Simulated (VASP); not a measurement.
The input files of a VASP run:

**POSCAR**
```
CsI
1
    4.5700000000     0.0000000000     0.0000000000
    0.0000000000     4.5700000000     0.0000000000
    0.0000000000     0.0000000000     4.5700000000
Cs I
1 1
Selective dynamics
Direct
  0.0262582057   0.0109409190   0.0000000000 F F F
  0.5000000000   0.5000000000   0.5000000000 F F F
```

**INCAR**
```
SYSTEM = CsI
PREC = Accurate
ENCUT = 400
EDIFF = 1E-6
NELM = 100
ALGO = Normal
LREAL = .FALSE.
LASPH = .TRUE.
ISMEAR = 0
SIGMA = 0.05
GGA = PE
LMAXMIX = 4
LWAVE = .FALSE.
LCHARG = .FALSE.
ISIF = 2
IBRION = 2
NSW = 40
EDIFFG = -0.01
```

**KPOINTS**
```
Automatic mesh
0
Gamma
5 5 5
0 0 0
```

POTCAR, in this order: Cs_sv I (PBE.64 set). Program: vasp_std.

What VASP printed:

standard output:
```
 POSCAR found type information on POSCAR CsI
 POSCAR found :  2 types and       2 ions
 Reading from existing POTCAR
 Reading from existing POTCAR
 LDA part: xc-table for (Slater+PW92), standard interpolation
 POSCAR, INCAR and KPOINTS ok, starting setup
 WAVECAR not read
 entering main loop
       N       E                     dE             d eps       ncg     rms          rms(c)
DAV:   1     0.806831305615E+02    0.80683E+02   -0.52943E+03   936   0.885E+02
DAV:   2     0.548127717696E+00   -0.80135E+02   -0.75499E+02  1392   0.156E+02
DAV:   3    -0.547882078871E+01   -0.60269E+01   -0.60082E+01  1216   0.494E+01
DAV:   4    -0.556049533561E+01   -0.81675E-01   -0.81659E-01  1128   0.715E+00
DAV:   5    -0.556139375785E+01   -0.89842E-03   -0.89835E-03  1208   0.741E-01    0.161E+00
DAV:   6    -0.544184333178E+01    0.11955E+00   -0.16190E-01  1040   0.192E+00    0.122E+00
DAV:   7    -0.541727946927E+01    0.24564E-01   -0.13892E-01  1080   0.183E+00    0.599E-01
DAV:   8    -0.542072322398E+01   -0.34438E-02   -0.96945E-03  1064   0.640E-01    0.870E-02
DAV:   9    -0.542110404450E+01   -0.38082E-03   -0.85979E-04  1140   0.200E-01    0.751E-02
DAV:  10    -0.542119949542E+01   -0.95451E-04   -0.13231E-04  1076   0.797E-02    0.136E-02
DAV:  11    -0.542119890205E+01    0.59337E-06   -0.33446E-05  1124   0.308E-02    0.509E-03
DAV:  12    -0.542119939336E+01   -0.49131E-06   -0.28409E-06  1116   0.123E-02
   1 F= -.54211994E+01 E0= -.54211994E+01  d E =-.542120E+01
 curvature:   0.00 expect dE= 0.000E+00 dE for cont linesearch  0.000E+00
 trial: gam= 0.00000 g(F)=  0.000E+00 g(S)=  0.000E+00 ort = 0.000E+00 (trialstep = 0.100E+01)
 search vector abs. value=  0.100E-09
 reached required accuracy - stopping structural energy minimisation
```

OUTCAR:
```
------------------------ aborting loop because EDIFF is reached ----------------------------------------
  FORCE on cell =-STRESS in cart. coord.  units (eV):
  Direction    XX          YY          ZZ          XY          YZ          ZX
  --------------------------------------------------------------------------------------
  Total        0.4746701      0.4877964      0.4908541      0.0254462      0.0000000      0.0000000
  in kB        7.9680835      8.1884285      8.2397563      0.4271551      0.0000000      0.0000000
  external PRESSURE =       8.1320894 kB  Pullay stress =       0.0000000 kB
  volume of cell :       95.44
      direct lattice vectors                 reciprocal lattice vectors
     4.570000000  0.000000000  0.000000000     0.218818381  0.000000000  0.000000000
     0.000000000  4.570000000  0.000000000     0.000000000  0.218818381  0.000000000
     0.000000000  0.000000000  4.570000000     0.000000000  0.000000000  0.218818381
 POSITION                                       TOTAL-FORCE (eV/Angst)
 -----------------------------------------------------------------------------------
      0.12000      0.05000      0.00000        -0.094840     -0.040636      0.000000
      2.28500      2.28500      2.28500         0.094840      0.040636      0.000000
 -----------------------------------------------------------------------------------
    total drift:                                0.000177      0.000187     -0.000000
  FREE ENERGIE OF THE ION-ELECTRON SYSTEM (eV)
  ---------------------------------------------------
  free  energy   TOTEN  =        -5.4211993934 eV

  energy  without entropy=       -5.4211993934  energy(sigma->0) =       -5.42119939

 reached required accuracy - stopping structural energy minimisation
```
(Selected blocks of OUTCAR.)

Question: The run ends quietly. Is anything wrong with it?

Answer: The cause: selective dynamics freezes every atom. The run ends without an error. Against the sound run, the energy per atom (σ→0) rises by 0.003 eV/atom; the pressure rises by 0.06 GPa; the largest force rises by 0.102 eV/Å; the band gap hardly moves. To mend it, correct POSCAR.
POSCAR:
```
CsI
1
    4.5700000000     0.0000000000     0.0000000000
    0.0000000000     4.5700000000     0.0000000000
    0.0000000000     0.0000000000     4.5700000000
Cs I
1 1
Direct
  0.0262582057   0.0109409190   0.0000000000
  0.5000000000   0.5000000000   0.5000000000
```
The mended run (PBE GGA, plane waves, VASP's PBE PAW potentials (set 64)) converges, and its OSZICAR ends with
```
   5 F= -.54278606E+01 E0= -.54278606E+01  d E =-.666116E-02
```

The compound is CsI in the CsCl type structure. The cell was not relaxed at this level, atoms are displaced from their ideal sites.
